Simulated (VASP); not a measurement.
SiS₂ (sg72): the band gap from VASP (plane waves, PAW) at several levels of theory. Gaps are without spin-orbit coupling. Each level names its cell: its own relaxed one, PBE's, or the starting one. A gap is the smallest over the k-mesh and a band path; hybrids may have named points in place of the path, and GW has the mesh alone. Without a dispersion term in the relaxation, distances and binding between the weakly bound layers, chains or molecules are unreliable, and so is what depends on them.

```json
[
 {"level": "PBE (own cell) [volume +27 % from the start]", "band gap (eV)": "3.08"},
 {"level": "PBEsol (own cell)", "band gap (eV)": "2.78"}
]
```

The cell of the PBE (own cell) [volume +27 % from the start] run:

```xyz
6
Lattice="-2.7933 3.1064 5.4733 2.7933 -3.1064 5.4733 2.7933 3.1064 -5.4733" Properties=species:S:1:pos:R:3 pbc="T T T"
Si     1.3967     3.1064     5.4733
Si    -1.3967     3.1064     5.4733
S      2.7933     1.9563     4.3179
S      2.7933     1.1501    -1.1554
S      0.0000     1.9563     6.6287
S      0.0000     1.1501     1.1554
```

Only levels that ran to the end are used. Left out are those held back, those with too coarse a band path, GW runs whose mesh misses a band edge, hybrids' fits of cells that aren't cubic and levels without matching references; a question may draw on a part of the rest.

The compound is SiS2 in the sg72 structure.
